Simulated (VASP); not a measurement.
# BaMgIBrF2 (P4mm) in VASP: notebook

BaMgIBrF2 is run at these levels: PBEsol, LDA; tasks: single point, relaxation of cell and atoms.

Everything below comes from runs of VASP 6.6.1. Logs are shortened: lines on timing, memory, paths and dates and some standing lists are left out, and cuts for length are marked.

## Step 1: The cell of the first run

Symmetry: P4mm, No. 99, tetragonal system. The conventional cell has a = 3.923 Å, b = 3.923 Å, c = 9.079 Å, α = 90.00°, β = 90.00°, γ = 90.00°. Within 3.4 Å of Ba (site symmetry 4mm) lie 4 F at 2.59 Å and 4 I at 3.37 Å. Within 2.9 Å of Mg (site symmetry 4mm) lie 4 F at 2.22 Å. I (site symmetry 4mm) has 4 Ba at 3.37 Å and 4 I at 3.92 Å and 4 Br at 4.09 Å and 4 F at 4.11 Å and 2 Mg at 4.42 to 4.66 Å within 4.7 Å. Within 4.2 Å of Br (site symmetry 4mm) lie 4 Mg at 3.11 Å and 4 F at 3.15 Å and 4 Br at 3.92 Å and 4 I at 4.09 Å and 1 Ba at 4.16 Å. Within 2.9 Å of F (site symmetry 2mm) lie 2 Mg at 2.22 Å and 2 Ba at 2.59 Å and 4 F at 2.77 Å.

## Step 2: Single point, PBEsol

INCAR reads:

```
SYSTEM = BaMgIBrF2
PREC = Accurate ; ENCUT = 520
EDIFF = 1E-7 ; ISMEAR = 0
SIGMA = 0.03 ; LREAL = .FALSE.
LASPH = .TRUE. ; NELM = 80
ALGO = Normal ; ISIF = 2
LWAVE = .FALSE. ; LCHARG = .FALSE.
GGA = PS ; NBANDS = 29
```

KPOINTS reads:

```
Automatic mesh
0
G
  6 6 4
  0 0 0
```

POSCAR reads:

```
BaMgIBrF2
1.0
    3.9226501710      0.0000000000      0.0000000000
    0.0000000000      3.9226501710      0.0000000000
    0.0000000000      0.0000000000      9.0794280446
Ba Mg I Br F
1 1 1 1 2
Direct
    0.5000000000      0.5000000000      0.8462767914
    0.0000000000      0.0000000000      0.1482853759
    0.0000000000      0.0000000000      0.6351543659
    0.5000000000      0.5000000000      0.3042308766
    0.5000000000      0.0000000000      0.0330262951
    0.0000000000      0.5000000000      0.0330262951
```

Potentials or basis: VASP PAW PBE potentials, release 64 (Ba_sv, Mg, I, Br, F).

Started as:

```console
$ cat potpaw_PBE.64/Ba_sv/POTCAR potpaw_PBE.64/Mg/POTCAR potpaw_PBE.64/I/POTCAR potpaw_PBE.64/Br/POTCAR potpaw_PBE.64/F/POTCAR > POTCAR
$ mpirun -np 1 vasp_std > vasp.out
```

OUTCAR:

```text
SYSTEM = BaMgIBrF2
   PREC = Accurate
   ENCUT = 520
   EDIFF = 1E-7
   ISMEAR = 0
   LREAL = .FALSE.
   LASPH = .TRUE.
   NELM = 80
   ISIF = 2
   GGA = PS

 ion  position               nearest neighbor table
   1  0.500  0.500  0.846-   5 2.59   6 2.59   5 2.59   6 2.59   3 3.37   3 3.37   3 3.37   3 3.37
                             2 3.90   2 3.90   2 3.90   2 3.90
   2  0.000  0.000  0.148-   5 2.22   6 2.22   6 2.22   5 2.22   4 3.11   4 3.11   4 3.11   4 3.11
                             1 3.90   1 3.90   1 3.90   1 3.90
   3  0.000  0.000  0.635-   1 3.37   1 3.37   1 3.37   1 3.37
   4  0.500  0.500  0.304-   2 3.11   2 3.11   2 3.11   2 3.11
   5  0.500  0.000  0.033-   2 2.22   2 2.22   1 2.59   1 2.59
   6  0.000  0.500  0.033-   2 2.22   2 2.22   1 2.59   1 2.59

  LATTYP: Found a simple tetragonal cell.
 ALAT       =     3.9226501710
 C/A-ratio  =     2.3146157951

  Lattice vectors:

 A1 = (   3.9226501710,   0.0000000000,   0.0000000000)
 A2 = (   0.0000000000,   3.9226501710,   0.0000000000)
 A3 = (   0.0000000000,   0.0000000000,   9.0794280446)

Analysis of symmetry for initial positions (statically):
=====================================================================
 Subroutine PRICEL returns:
 Original cell was already a primitive cell.

 Routine SETGRP: Setting up the symmetry group for a
 simple tetragonal supercell.

 Subroutine GETGRP returns: Found  8 space group operations
 (whereof  8 operations were pure point group operations)
 out of a pool of 16 trial point group operations.

The static configuration has the point symmetry C_4v.

Analysis of symmetry for dynamics (positions and initial velocities):
=====================================================================
 Subroutine PRICEL returns:
 Original cell was already a primitive cell.

 Routine SETGRP: Setting up the symmetry group for a
 simple tetragonal supercell.

 Subroutine GETGRP returns: Found  8 space group operations
 (whereof  8 operations were pure point group operations)
 out of a pool of 16 trial point group operations.

The dynamic configuration has the point symmetry C_4v.

 Subroutine INISYM returns: Found  8 space group operations
 (whereof  8 operations are pure point group operations),
 and found     1 'primitive' translations

----------------------------------------------------------------------------------------

                                     Primitive cell

  volume of cell :     139.7068

  direct lattice vectors                    reciprocal lattice vectors
     3.922650171  0.000000000  0.000000000     0.254929692  0.000000000  0.000000000
     0.000000000  3.922650171  0.000000000     0.000000000  0.254929692  0.000000000
     0.000000000  0.000000000  9.079428045     0.000000000  0.000000000  0.110139096

  length of vectors
     3.922650171  3.922650171  9.079428045     0.254929692  0.254929692  0.110139096

  position of ions in fractional coordinates (direct lattice)
     0.500000000  0.500000000  0.846276791
     0.000000000  0.000000000  0.148285376
     0.000000000  0.000000000  0.635154366
     0.500000000  0.500000000  0.304230877
     0.500000000  0.000000000  0.033026295
     0.000000000  0.500000000  0.033026295

  ion indices of the primitive-cell ions
   primitive index   ion index
                 1           1
                 2           2
                 3           3
                 4           4
                 5           5
                 6           6

----------------------------------------------------------------------------------------

 KPOINTS: Automatic mesh

Automatic generation of k-mesh.
 Grid dimensions read from file:
 generate k-points for:    6    6    4

 Generating k-lattice:

  Cartesian coordinates                     Fractional coordinates (reciprocal lattice)
     0.042488282  0.000000000  0.000000000     0.166666667  0.000000000  0.000000000
     0.000000000  0.042488282  0.000000000     0.000000000  0.166666667  0.000000000
     0.000000000  0.000000000  0.027534774     0.000000000  0.000000000  0.250000000

  Length of vectors
     0.042488282  0.042488282  0.027534774

  Shift w.r.t. Gamma in fractional coordinates (k-lattice)
     0.000000000  0.000000000  0.000000000

 Subroutine IBZKPT returns following result:
 ===========================================

 Found     30 irreducible k-points:

 Following reciprocal coordinates:
            Coordinates               Weight
  0.000000  0.000000  0.000000      1.000000
  0.166667  0.000000  0.000000      4.000000
  0.333333  0.000000  0.000000      4.000000
  0.500000  0.000000  0.000000      2.000000
  0.166667  0.166667  0.000000      4.000000
  0.333333  0.166667  0.000000      8.000000
[... 16 lines left out ...]
  0.333333  0.000000  0.500000      4.000000
  0.500000  0.000000  0.500000      2.000000
 [... further k-points ...]
   k-points           NKPTS =     30   k-points in BZ     NKDIM =     30   number of bands    NBANDS=     29
   number of dos      NEDOS =    301   number of ions     NIONS =      6
   total plane-waves  NPLWV =  63000
   dimension x,y,z NGX =    30 NGY =   30 NGZ =   70
   dimension x,y,z NGXF=    60 NGYF=   60 NGZF=  140
   ions per type =               1   1   1   1   2
   NGX,Y,Z   is equivalent  to a cutoff of  12.71, 12.71, 12.82 a.u.
   NGXF,Y,Z  is equivalent  to a cutoff of  25.43, 25.43, 25.63 a.u.
 SYSTEM =  BaMgIBrF2
   PREC   = accura    normal or accurate (medium, high low for compatibility)
   ISTART =      0    job   : 0-new  1-cont  2-samecut
   ICHARG =      2    charge: 1-file 2-atom 10-const
   ISPIN  =      1    spin polarized calculation?
   LNONCOLLINEAR =      F non collinear calculations
   LSORBIT =      F    spin-orbit coupling
   LASPH  =      T    aspherical Exc in radial PAW
   ENCUT  =  520.0 eV  38.22 Ry    6.18 a.u.   7.29  7.29 16.88*2*pi/ulx,y,z
   NELM   =     80;   NELMIN=  2; NELMDL= -5     # of ELM steps
   EDIFF  = 0.1E-06   stopping-criterion for ELM
   LREAL  =      F    real-space projection
   EDIFFG = 0.1E-05   stopping-criterion for IOM
   NSW    =      0    number of steps for IOM
   IBRION =     -1    ionic relax: 0-MD 1-quasi-New 2-CG
   NFREE  =      0    steps in history (QN), initial steepest desc. (CG)
   ISIF   =      2    stress and relaxation
   ISYM   =      2    0-nonsym 1-usesym 2-fastsym
   POTIM  = 0.5000    time-step for ionic-motion
   TEBEG  =    0.0;   TEEND  =   0.0 temperature during run
   PSTRESS=    0.0 pullay stress
   NELECT =      40.0000    total number of electrons
   NUPDOWN=      -1.0000    fix difference up-down
   EMIN   =  10.00;   EMAX   =-10.00  energy-range for DOS
   EFERMI =   0.00;   METHOD = LEGACY
   ISMEAR =     0;   SIGMA  =   0.03  broadening in eV -4-tet -1-fermi 0-gaus
   EFERMI_NEDOS =   21; number of points for ismear=-14 and -15
   IALGO  =     38    algorithm
   IMIX   =      4    mixing-type and parameters
     AMIX     =   0.40;   BMIX     =  1.00
     AMIX_MAG =   1.60;   BMIX_MAG =  1.00
  volume/ion in A,a.u.               =      23.28       157.13
  Fermi-wavevector in a.u.,A,eV,Ry     =   1.079002  2.039018 15.840521  1.164245
  Thomas-Fermi vector in A             =   2.214956
   LORBIT       =      0    0 simple, 1 ext, 2 COOP (PROOUT), +10 PAW based schemes
   GGA     = PS    functional components
   LHFCALC =     F    Hartree Fock is set to
   AEXX    =    0.0000 exact exchange contribution
   IVDW    =     0    specifies the selected vdW correction
   LEPSILON=     F    determine dielectric tensor
   LRPA    =     F    only Hartree local field effects (RPA)
 non-spin polarized calculation
 Gauss-broadening in eV      SIGMA  =   0.03
  energy-cutoff  :      520.00
  volume of cell :      139.71
 maximum number of plane-waves:      3825
 NGX is ok and might be reduce to    30
   NGX = 15   NGY = 15   NGZ = 33

 number of electron      39.9999993 magnetization

 Free energy of the ion-electron system (eV)
  ---------------------------------------------------
  ext. energy  EPLUGINS =         0.00000000
  ---------------------------------------------------
  free energy    TOTEN  =       -26.01503372 eV

  energy without entropy =      -26.01503372  energy(sigma->0) =      -26.01503372

 E-fermi :   1.9106     XC(G=0):  -9.1092

 val. band max:        1.7777774444   @ k =   0.1667   0.0000   0.0000
 cond. band min:       4.1947746273   @ k =   0.0000   0.0000   0.0000
 fundamental gap:      2.4169971829
 Fermi energy:         1.9105572709

 k-point     1 :       0.0000    0.0000    0.0000
  band No.  band energies     occupation
      1     -24.4963      2.00000
      2     -21.2001      2.00000
      3     -20.7753      2.00000
      4     -11.3426      2.00000
      5     -10.3759      2.00000
      6      -9.4621      2.00000
[... 21 lines left out ...]
     28       9.7169      0.00000
     29       9.8208      0.00000

 k-point     2 :       0.1667    0.0000    0.0000
  band No.  band energies     occupation
      1     -24.4623      2.00000
      2     -21.1832      2.00000
      3     -20.8161      2.00000
      4     -11.2930      2.00000
      5     -10.4341      2.00000
      6      -9.5234      2.00000
[... 21 lines left out ...]
     28       9.9505      0.00000
     29       9.9752      0.00000

 k-point     3 :       0.3333    0.0000    0.0000
  band No.  band energies     occupation
      1     -24.3919      2.00000
      2     -21.1391      2.00000
      3     -20.9120      2.00000
      4     -11.1923      2.00000
      5     -10.5899      2.00000
      6      -9.5720      2.00000
[... 21 lines left out ...]
     28       8.9570      0.00000
     29      10.3639      0.00000

 k-point     4 :       0.5000    0.0000    0.0000
  band No.  band energies     occupation
      1     -24.3554      2.00000
      2     -21.1001      2.00000
      3     -20.9789      2.00000
      4     -11.1410      2.00000
      5     -10.6800      2.00000
      6      -9.5699      2.00000
[... 21 lines left out ...]
     28       9.1457      0.00000
     29       9.9407      0.00000

 k-point     5 :       0.1667    0.1667    0.0000
  band No.  band energies     occupation
      1     -24.4287      2.00000
      2     -21.1687      2.00000
      3     -20.8533      2.00000
      4     -11.2462      2.00000
      5     -10.4339      2.00000
      6      -9.6006      2.00000
[... 21 lines left out ...]
     28      10.0425      0.00000
     29      10.4914      0.00000
[... 510 lines left out ...]
     28       9.7675      0.00000
     29       9.7675      0.00000

 k-point    22 :       0.1667    0.0000    0.5000
  band No.  band energies     occupation
      1     -24.4623      2.00000
      2     -21.1832      2.00000
      3     -20.8164      2.00000
      4     -11.2927      2.00000
      5     -10.4319      2.00000
      6      -9.5268      2.00000
[... 21 lines left out ...]
     28       9.7306      0.00000
     29      10.2755      0.00000

 k-point    23 :       0.3333    0.0000    0.5000
  band No.  band energies     occupation
      1     -24.3919      2.00000
      2     -21.1392      2.00000
      3     -20.9120      2.00000
      4     -11.1963      2.00000
      5     -10.5826      2.00000
      6      -9.5722      2.00000
[... 21 lines left out ...]
     28       9.3818      0.00000
     29      10.1779      0.00000

 k-point    24 :       0.5000    0.0000    0.5000
  band No.  band energies     occupation
      1     -24.3554      2.00000
      2     -21.1001      2.00000
      3     -20.9789      2.00000
      4     -11.1416      2.00000
      5     -10.6808      2.00000
      6      -9.5682      2.00000
[... 21 lines left out ...]
     28       9.4471      0.00000
     29      10.4170      0.00000

 [... further k-points ...]

------------------------ aborting loop because EDIFF is reached ----------------------------------------

  FORCE on cell =-STRESS in cart. coord.  units (eV):
  Direction    XX          YY          ZZ          XY          YZ          ZX
  --------------------------------------------------------------------------------------
  -------------------------------------------------------------------------------------
  Total        0.3571289      0.3571289      0.4549214      0.0000000      0.0000000      0.0000000
  in kB        4.0956041      4.0956041      5.2171016      0.0000000      0.0000000      0.0000000
  external PRESSURE =       4.4694366 kB  Pullay stress =       0.0000000 kB

 VOLUME and BASIS-vectors are now :
 -----------------------------------------------------------------------------
  energy-cutoff  :      520.00
  volume of cell :      139.71
      direct lattice vectors                 reciprocal lattice vectors
     3.922650171  0.000000000  0.000000000     0.254929692  0.000000000  0.000000000
     0.000000000  3.922650171  0.000000000     0.000000000  0.254929692  0.000000000
     0.000000000  0.000000000  9.079428045     0.000000000  0.000000000  0.110139096

 POSITION                                       TOTAL-FORCE (eV/Angst)
 -----------------------------------------------------------------------------------
      1.96133      1.96133      7.68371         0.000000     -0.000000     -0.148881
      0.00000      0.00000      1.34635         0.000000      0.000000     -0.022510
      0.00000      0.00000      5.76684         0.000000      0.000000     -0.080355
      1.96133      1.96133      2.76224         0.000000      0.000000     -0.000282
      1.96133      0.00000      0.29986         0.000000      0.000000      0.126014
      0.00000      1.96133      0.29986         0.000000     -0.000000      0.126014
 -----------------------------------------------------------------------------------
    total drift:                                0.000000      0.000000     -0.000420

  FREE ENERGIE OF THE ION-ELECTRON SYSTEM (eV)
  ---------------------------------------------------
  free  energy   TOTEN  =       -26.0150337233 eV

  energy  without entropy=      -26.0150337233  energy(sigma->0) =      -26.01503372
```

It took 1.8 min on 1 thread of Intel Xeon Platinum 8559C (Emerald Rapids), shared host; peak memory 0.34 GiB.

Results:

```yaml
Free_energy: -26.0150 eV
Pressure: 0.4 GPa
Largest_force: 0.149 eV/Å
Band_gap_on_the_k_mesh: 2.42 eV
```

Forces on the atoms (eV/Å):
```
Ba   0.000  0.000 -0.149
Mg   0.000  0.000 -0.023
I    0.000  0.000 -0.080
Br   0.000  0.000  0.000
F    0.000  0.000  0.126
F    0.000  0.000  0.126
```

Caveat: the PAW data sets were made with another functional, which shifts forces and pressure a little; spin-orbit coupling is left out, which moves the levels of the heavy elements.

## Step 3: Single point, LDA

INCAR reads:

```
SYSTEM = BaMgIBrF2
PREC = Accurate ; ENCUT = 520
EDIFF = 1E-6 ; ISMEAR = 0
SIGMA = 0.01 ; LREAL = .False.
LASPH = .True. ; NELM = 60
ALGO = Normal ; ISIF = 2
LWAVE = .False. ; LCHARG = .True.
LELF = .True. ; LVHAR = .True.
NBANDS = 29
```

KPOINTS reads:

```
regular mesh
0
Gamma
  6 6 4
  0 0 0
```

POSCAR is that of step 2.

Potentials or basis: VASP PAW LDA potentials, release 64 (Ba_sv, Mg, I, Br, F).

Started as:

```console
$ cat potpaw_LDA.64/Ba_sv/POTCAR potpaw_LDA.64/Mg/POTCAR potpaw_LDA.64/I/POTCAR potpaw_LDA.64/Br/POTCAR potpaw_LDA.64/F/POTCAR > POTCAR
$ mpirun -np 1 vasp_std > vasp.out
```

Run time: 100 s. Hardware: 1 thread of Intel Xeon Platinum 8559C (Emerald Rapids), shared host; peak memory 0.31 GiB.

The run converged. Its results:

| Property | Result |
| --- | --- |
| Free energy | -27.8041 eV |
| Pressure | -1.7 GPa |
| Largest force | 0.202 eV/Å |
| Band gap on the k mesh | 2.26 eV |

Forces on the atoms (eV/Å):
```
Ba   0.000  0.000  0.043
Mg   0.000  0.000 -0.202
I    0.000  0.000 -0.006
Br   0.000  0.000 -0.115
F    0.000  0.000  0.140
F    0.000  0.000  0.140
```

Stress tensor (GPa, compression positive):
```
-1.79  0.00  0.00
 0.00 -1.79  0.00
 0.00  0.00 -1.63
```

Levels at points of the mesh, in eV from the valence-band top:
| k point | band 17 | band 18 | band 19 | band 20 | band 21 | band 22 | band 23 | band 24 |
| --- | --- | --- | --- | --- | --- | --- | --- | --- |
| (0.00, 0.00, 0.00) | -0.61 | -0.51 | 0.00 | 0.00 | 2.26 | 3.13 | 4.30 | 5.15 |
| (0.50, 0.00, 0.00) | -0.83 | -0.70 | -0.28 | -0.05 | 3.70 | 4.68 | 5.78 | 5.79 |
| (0.50, 0.50, 0.00) | -1.72 | -1.72 | -1.45 | -0.60 | 3.23 | 4.54 | 5.03 | 6.39 |
| (0.00, 0.00, 0.50) | -0.57 | -0.57 | -0.05 | -0.05 | 2.98 | 3.14 | 3.55 | 5.36 |
| (0.50, 0.00, 0.50) | -0.91 | -0.59 | -0.27 | -0.06 | 3.57 | 4.75 | 5.50 | 5.81 |
| (0.50, 0.50, 0.50) | -1.50 | -1.50 | -1.42 | -0.57 | 2.96 | 4.85 | 5.14 | 5.95 |

Caveat: spin-orbit coupling is left out, which moves the levels of the heavy elements. A k mesh can miss the band edges.

[end of part 1 of 2]
